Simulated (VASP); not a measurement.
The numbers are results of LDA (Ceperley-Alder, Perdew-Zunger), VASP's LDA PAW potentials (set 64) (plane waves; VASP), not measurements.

A VASP calculation is set up with these files.

KPOINTS:
```
Regular mesh
0
gamma
6 6 6
0 0 0
```

### POSCAR
```
TlCl
1.0
  3.8400000000   0.0000000000   0.0000000000
  0.0000000000   3.8400000000   0.0000000000
  0.0000000000   0.0000000000   3.8400000000
Tl Cl
1 1
direct
  0.0000000000   0.0000000000   0.0000000000
  0.5000000000   0.5000000000   0.5000000000
```

**INCAR**
```
SYSTEM = TlCl
PREC = Accurate; ENCUT = 400; LREAL = .FALSE.
LASPH = .TRUE.
EDIFF = 1E-6; NELM = 100; ALGO = Normal
LMAXMIX = 4
ISMEAR = 0; SIGMA = 0.05
IBRION = 2; NSW = 60; ISIF = 3
EDIFFG = -0.01
LWAVE = .FALSE.; LCHARG = .FALSE.
```

POTCAR, in this order: Tl_d Cl (LDA.64 set). Program: vasp_std.

**Question.** What will the output report for the number of irreducible k-points (NKPTS), number of bands (NBANDS), largest plane-wave count, number of space-group operations, FFT grid (NGX, NGY, NGZ)?

**Answer.** 
- number of irreducible k-points (NKPTS): 20
- number of bands (NBANDS): 14
- largest plane-wave count: 1064
- number of space-group operations: 48
- FFT grid (NGX, NGY, NGZ): 28 × 28 × 28

The compound is TlCl in the CsCl type structure. This run relaxes it. Symmetry was kept, so distortions that lower it aren't found.
